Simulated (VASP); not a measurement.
# Li3Si3Ag2 (P1) in VASP: single point with PBE

Aim: the single point of Li3Si3Ag2 with PBE.

Everything below comes from runs of VASP 6.6.1. Logs are shortened: lines on timing, memory, paths and dates and some standing lists are left out, and cuts for length are marked.

## Step 1: The cell of the first run

The typed cell holds 16 atoms: a = 5.995 Å, b = 5.827 Å, c = 6.284 Å, α = 88.01°, β = 89.68°, γ = 89.07°.

## Step 2: Single point, PBE

Contents of INCAR:

```
SYSTEM = Li3Si3Ag2
PREC = Accurate
ENCUT = 750
EDIFF = 1E-6
ISMEAR = -1
SIGMA = 0.1
LREAL = .False.
LASPH = .True.
NELM = 120
ALGO = Normal
ISIF = 2
LWAVE = .False.
LCHARG = .False.
GGA = PE
NBANDS = 57
GGA_COMPAT = .False.
```

Contents of KPOINTS:

```
regular mesh
0
Gamma
  3 3 3
  0 0 0
```

Contents of POSCAR:

```
Li3Si3Ag2
1.0
    5.9944790000      0.0475990000      0.0165670000
    0.0475990000      5.8256530000      0.1040280000
    0.0168650000      0.1059010000      6.2832170000
Si Ag Li
6 4 6
Direct
    0.2500720000      0.2534940000      0.2683710000
    0.2527580000      0.2318030000      0.7438220000
    0.7227740000      0.7472720000      0.7479460000
    0.7317790000      0.7470440000      0.2626550000
    0.2491610000      0.7529130000      0.2558180000
    0.7586610000      0.2486690000      0.7352120000
    0.0060550000      0.0124860000      0.9971330000
    0.4863320000      0.0008250000      0.4863290000
    0.5101400000      0.4931060000      0.9989660000
    0.0057230000      0.4932750000      0.5020620000
    0.9884830000      0.0082130000      0.5058580000
    0.5016980000      0.0194580000      0.0178530000
    0.5080370000      0.4912650000      0.4772200000
    0.9830120000      0.5051110000      0.9876530000
    0.7410370000      0.2488870000      0.2483760000
    0.2494280000      0.7374780000      0.7626320000
```

Potentials or basis: VASP PAW PBE potentials, release 64 (Si, Ag, Li_sv).

Command:

```console
> cat potpaw_PBE.64/Si/POTCAR potpaw_PBE.64/Ag/POTCAR potpaw_PBE.64/Li_sv/POTCAR > POTCAR
> mpirun -np 1 vasp_std > vasp.out
```

OUTCAR:

```text
SYSTEM = Li3Si3Ag2
   PREC = Accurate
   ENCUT = 750
   EDIFF = 1E-6
   ISMEAR = -1
   LREAL = .False.
   LASPH = .True.
   NELM = 120
   ISIF = 2
   GGA = PE

 ion  position               nearest neighbor table
   1  0.250  0.253  0.268-   8 2.42  13 2.50  10 2.51  11 2.57  12 2.58   9 2.67   7 2.70  14 2.76
                             5 2.91   5 2.92   2 2.99
   2  0.253  0.232  0.744-   7 2.50   8 2.54  12 2.56  10 2.57  11 2.58  13 2.70   9 2.75  14 2.75
                             6 2.96   1 2.99   6 3.04
   3  0.723  0.747  0.748-   9 2.49  14 2.55   8 2.59  13 2.65  11 2.66  12 2.69  10 2.74   7 2.83
                            16 2.84   6 2.91   6 2.93   4 3.05
   4  0.732  0.747  0.263-  13 2.40   8 2.53  12 2.56  10 2.63   9 2.64  11 2.70  14 2.70   7 2.78
                             5 2.89   3 3.05   5 3.10
   5  0.249  0.753  0.256-   8 2.54  13 2.54  10 2.59  12 2.61   7 2.62  11 2.68   9 2.72  14 2.78
                             4 2.89   1 2.91   1 2.92   4 3.10
   6  0.759  0.249  0.735-  11 2.45  10 2.50   7 2.57  13 2.59  14 2.61   9 2.66  12 2.68   8 2.73
                             3 2.91   3 2.93   2 2.96   2 3.04
   7  0.006  0.012  0.997-   2 2.50   6 2.57   5 2.62  16 2.63  15 2.64   1 2.70   4 2.78   3 2.83
                            14 2.87  14 2.96  12 2.98  12 3.03  11 3.09
   8  0.486  0.001  0.486-   1 2.42   4 2.53   5 2.54   2 2.54  15 2.56   3 2.59  16 2.69   6 2.73
                            13 2.86  12 2.94  13 2.97  11 2.99  11 3.01
   9  0.510  0.493  0.999-   3 2.49  15 2.49  16 2.55   4 2.64   6 2.66   1 2.67   5 2.72   2 2.75
                            12 2.76  14 2.84  13 3.01  12 3.07
  10  0.006  0.493  0.502-   6 2.50   1 2.51   2 2.57   5 2.59   4 2.63  16 2.66  15 2.71   3 2.74
                            11 2.83  13 2.99  11 3.00  13 3.01  14 3.06
  11  0.988  0.008  0.506-   6 2.45  15 2.57   1 2.57   2 2.58   3 2.66   5 2.68   4 2.70  10 2.83
                             8 2.99  10 3.00   8 3.01   7 3.09
  12  0.502  0.019  0.018-  15 2.48   2 2.56   4 2.56   1 2.58   5 2.61   6 2.68   3 2.69   9 2.76
                             8 2.94   7 2.98   7 3.03   9 3.07
  13  0.508  0.491  0.477-   4 2.40  15 2.46   1 2.50   5 2.54   6 2.59   3 2.65   2 2.70   8 2.86
                             8 2.97  10 2.99   9 3.01  10 3.01
  14  0.983  0.505  0.988-  16 2.51   3 2.55   6 2.61   4 2.70   2 2.75   1 2.76   5 2.78   9 2.84
                             7 2.87   7 2.96  10 3.06
  15  0.741  0.249  0.248-  13 2.46  12 2.48   9 2.49   8 2.56  11 2.57   7 2.64  10 2.71
  16  0.249  0.737  0.763-  14 2.51   9 2.55   7 2.63  10 2.66   8 2.69   3 2.84

  LATTYP: Found a triclinic cell.
 ALAT       =     8.2921010117
 B/A-ratio  =     0.7026899633
 C/A-ratio  =     1.6287014355
 COS(alpha) =     0.0018130774
 COS(beta)  =     0.6411867397
 COS(gamma) =     0.6910096221

  Lattice vectors:

 A1 = (   5.9468800000,  -5.7780540000,  -0.0874610000)
 A2 = (  -0.0475990000,  -5.8256530000,  -0.1040280000)
 A3 = (  11.9720930000,  -0.0107030000,  -6.2500830000)

Analysis of symmetry for initial positions (statically):
=====================================================================
 Subroutine PRICEL returns:
 Original cell was already a primitive cell.

 Routine SETGRP: Setting up the symmetry group for a
 triclinic supercell.

 Subroutine GETGRP returns: Found  1 space group operations
 (whereof  1 operations were pure point group operations)
 out of a pool of  2 trial point group operations.

The static configuration has the point symmetry C_1 .

Analysis of symmetry for dynamics (positions and initial velocities):
=====================================================================
 Subroutine PRICEL returns:
 Original cell was already a primitive cell.

 Routine SETGRP: Setting up the symmetry group for a
 triclinic supercell.

 Subroutine GETGRP returns: Found  1 space group operations
 (whereof  1 operations were pure point group operations)
 out of a pool of  2 trial point group operations.

The dynamic configuration has the point symmetry C_1 .

 Subroutine INISYM returns: Found  1 space group operations
 (whereof  1 operations are pure point group operations),
 and found     1 'primitive' translations

----------------------------------------------------------------------------------------

                                     Primitive cell

  volume of cell :     219.3392

  direct lattice vectors                    reciprocal lattice vectors
     5.994479000  0.047599000  0.016567000     0.166832107 -0.001355528 -0.000424953
[... 46 lines left out ...]

Automatic generation of k-mesh.
 Grid dimensions read from file:
 generate k-points for:    3    3    3

 Generating k-lattice:

  Cartesian coordinates                     Fractional coordinates (reciprocal lattice)
     0.055610702 -0.000451843 -0.000141651     0.333333333  0.000000000  0.000000000
    -0.000451843  0.057239090 -0.000963528    -0.000000000  0.333333333  0.000000000
    -0.000139148 -0.000946487  0.053067706     0.000000000  0.000000000  0.333333333

  Length of vectors
     0.055612718  0.057248982  0.053076328

  Shift w.r.t. Gamma in fractional coordinates (k-lattice)
     0.000000000  0.000000000  0.000000000

 Subroutine IBZKPT returns following result:
 ===========================================

 Found     14 irreducible k-points:

 Following reciprocal coordinates:
            Coordinates               Weight
  0.000000  0.000000  0.000000      1.000000
  0.333333  0.000000 -0.000000      2.000000
  0.000000  0.333333  0.000000      2.000000
  0.333333  0.333333  0.000000      2.000000
 -0.333333  0.333333  0.000000      2.000000
 -0.000000  0.000000  0.333333      2.000000
  0.333333  0.000000  0.333333      2.000000
 -0.333333 -0.000000  0.333333      2.000000
 -0.000000  0.333333  0.333333      2.000000
  0.333333  0.333333  0.333333      2.000000
 -0.333333  0.333333  0.333333      2.000000
  0.000000 -0.333333  0.333333      2.000000
  0.333333 -0.333333  0.333333      2.000000
 -0.333333 -0.333333  0.333333      2.000000
   k-points           NKPTS =     14   k-points in BZ     NKDIM =     14   number of bands    NBANDS=     57
   number of dos      NEDOS =    301   number of ions     NIONS =     16
   total plane-waves  NPLWV = 163296
   dimension x,y,z NGX =    54 NGY =   54 NGZ =   56
   dimension x,y,z NGXF=   108 NGYF=  108 NGZF=  112
   ions per type =               6   4   6
   NGX,Y,Z   is equivalent  to a cutoff of  14.98, 15.41, 14.81 a.u.
   NGXF,Y,Z  is equivalent  to a cutoff of  29.95, 30.81, 29.63 a.u.
 SYSTEM =  Li3Si3Ag2
   PREC   = accura    normal or accurate (medium, high low for compatibility)
   ISTART =      0    job   : 0-new  1-cont  2-samecut
   ICHARG =      2    charge: 1-file 2-atom 10-const
   ISPIN  =      1    spin polarized calculation?
   LNONCOLLINEAR =      F non collinear calculations
   LSORBIT =      F    spin-orbit coupling
   LASPH  =      T    aspherical Exc in radial PAW
   ENCUT  =  750.0 eV  55.12 Ry    7.42 a.u.  13.39 13.01 14.03*2*pi/ulx,y,z
   NELM   =    120;   NELMIN=  2; NELMDL= -5     # of ELM steps
   EDIFF  = 0.1E-05   stopping-criterion for ELM
   LREAL  =      F    real-space projection
[... 7 lines left out ...]
   TEBEG  =    0.0;   TEEND  =   0.0 temperature during run
   PSTRESS=    0.0 pullay stress
   NELECT =      86.0000    total number of electrons
   NUPDOWN=      -1.0000    fix difference up-down
   EMIN   =  10.00;   EMAX   =-10.00  energy-range for DOS
   EFERMI =   0.00;   METHOD = LEGACY
   ISMEAR =    -1;   SIGMA  =   0.10  broadening in eV -4-tet -1-fermi 0-gaus
   EFERMI_NEDOS =   21; number of points for ismear=-14 and -15
   IALGO  =     38    algorithm
   IMIX   =      4    mixing-type and parameters
     AMIX     =   0.40;   BMIX     =  1.00
     AMIX_MAG =   1.60;   BMIX_MAG =  1.00
  volume/ion in A,a.u.               =      13.71        92.51
  Fermi-wavevector in a.u.,A,eV,Ry     =   1.198217  2.264302 19.534217  1.435724
  Thomas-Fermi vector in A             =   2.334112
   LORBIT       =      0    0 simple, 1 ext, 2 COOP (PROOUT), +10 PAW based schemes
   GGA     = PE    functional components
   LHFCALC =     F    Hartree Fock is set to
   AEXX    =    0.0000 exact exchange contribution
   IVDW    =     0    specifies the selected vdW correction
   LEPSILON=     F    determine dielectric tensor
   LRPA    =     F    only Hartree local field effects (RPA)
 non-spin polarized calculation
  energy-cutoff  :      750.00
  volume of cell :      219.34
 maximum number of plane-waves:     10257
 NGX is ok and might be reduce to    54
   NGX = 27   NGY = 27   NGZ = 29

 number of electron      85.9999997 magnetization

 Free energy of the ion-electron system (eV)
  ---------------------------------------------------
  ext. energy  EPLUGINS =         0.00000000
  ---------------------------------------------------
  free energy    TOTEN  =       -54.42836837 eV

  energy without entropy =      -54.29914565  energy(sigma->0) =      -54.36375701

 E-fermi :   7.9819     XC(G=0): -10.7837

 val. band max:        7.9567867413   @ k =  -0.0000   0.0000   0.3333
 cond. band min:       7.9894871286   @ k =   0.3333   0.0000  -0.0000
 fundamental gap:      0.0327003873
 Fermi energy:         7.9819152203

 k-point     1 :       0.0000    0.0000    0.0000
  band No.  band energies     occupation
      1     -38.6908      2.00000
      2     -38.5865      2.00000
      3     -38.5232      2.00000
      4     -38.4718      2.00000
      5     -38.4500      2.00000
      6     -38.4377      2.00000
[... 801 lines left out ...]
     54      11.5648      0.00000
     55      11.6543      0.00000
 [bands above 55 left out]

------------------------ aborting loop because EDIFF is reached ----------------------------------------

  FORCE on cell =-STRESS in cart. coord.  units (eV):
  Direction    XX          YY          ZZ          XY          YZ          ZX
  --------------------------------------------------------------------------------------
  -------------------------------------------------------------------------------------
  Total       13.8656062     16.3735453     13.9435670     -0.9344543     -3.2578602     -0.5703132
  in kB      101.2822023    119.6016028    101.8516719     -6.8257809    -23.7972473     -4.1658891
  external PRESSURE =     107.5784923 kB  Pullay stress =       0.0000000 kB

 VOLUME and BASIS-vectors are now :
 -----------------------------------------------------------------------------
  energy-cutoff  :      750.00
  volume of cell :      219.34
      direct lattice vectors                 reciprocal lattice vectors
     5.994479000  0.047599000  0.016567000     0.166832107 -0.001355528 -0.000424953
     0.047599000  5.825653000  0.104028000    -0.001355528  0.171717269 -0.002890584
     0.016865000  0.105901000  6.283217000    -0.000417445 -0.002839461  0.159203119

 POSITION                                       TOTAL-FORCE (eV/Angst)
 -----------------------------------------------------------------------------------
      1.51564      1.51709      1.71675        -0.643049      0.349174     -1.048021
      1.53873      1.44121      4.70190         0.122406      0.783812      0.163885
      4.38084      4.46696      4.78922         0.856199      0.288761     -0.244625
      4.42662      4.41467      1.74016         0.809126      0.230354     -0.579988
      1.53374      4.42516      1.68981        -0.397160     -0.326230     -0.577553
      4.57201      1.56263      4.65793        -0.665461     -0.126432      0.665900
[... 8 lines left out ...]
      4.45817      1.51151      1.59877         0.462737     -0.033200      0.146254
      1.54316      4.38893      4.87263         0.041704      0.184585     -0.197422
 -----------------------------------------------------------------------------------
    total drift:                                0.000145      0.000766     -0.000125

  FREE ENERGIE OF THE ION-ELECTRON SYSTEM (eV)
  ---------------------------------------------------
  free  energy   TOTEN  =       -54.4283683731 eV

  energy  without entropy=      -54.2991456505  energy(sigma->0) =      -54.36375701
```

It took 4.6 min on 1 thread of AMD EPYC 7R13 (Zen 3), shared host; peak memory 0.51 GiB.

What came out:

```
Free energy            : -54.4284 eV
Pressure               : 10.8 GPa
Largest force          : 1.278 eV/Å
Band gap on the k mesh : zero (bands 43 and 44 overlap by 1.18 eV)
```

Forces in eV/Å, atoms in the order of the input:
```
Si  -0.643  0.349 -1.048
Si   0.122  0.784  0.164
Si   0.856  0.289 -0.245
Si   0.809  0.230 -0.580
Si  -0.397 -0.326 -0.578
Si  -0.665 -0.126  0.666
Ag  -0.376 -0.542  0.383
Ag   0.483 -0.295  0.719
Ag  -0.525 -0.193  0.109
Ag  -0.236  0.601  0.010
Li   0.056 -0.533 -0.187
Li   0.003 -0.218 -0.222
Li  -0.264 -0.120  0.576
Li   0.273 -0.051  0.283
Li   0.463 -0.033  0.146
Li   0.042  0.185 -0.197
```

Caveat: the cell stands under pressure; forces of over 1 eV/Å act on the atoms, so gaps and moduli don't describe the material at rest.

The gap in the log of VASP goes by the Fermi energy; the results here count the filled bands.